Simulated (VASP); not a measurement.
A periodic (001) film of InP (zinc blende) under uniaxial in-plane strain, normal axis and ions relaxed with LDA. Gaps from mBJ in VASP (PAW), over mesh and path in the film cell's folded zone.

Unless said otherwise, spin-orbit coupling is left out, though it shifts the bands of the heavy elements here.

```json
[
 {"strain (%)": "-1", "gap (eV)": "1.729"},
 {"strain (%)": "+1", "gap (eV)": "1.683"}
]
```

Task: Take the line through the two rows and predict the gap at -2 %.

Result: The slope is -0.023 eV per cent, which gives 1.706 + (-0.023)(-2) = 1.75 eV. The run gave 1.69 eV, -0.06 eV from the line, so the dependence isn't linear over this range; another valley or band may have taken over.

The compound is InP in the zinc blende structure.
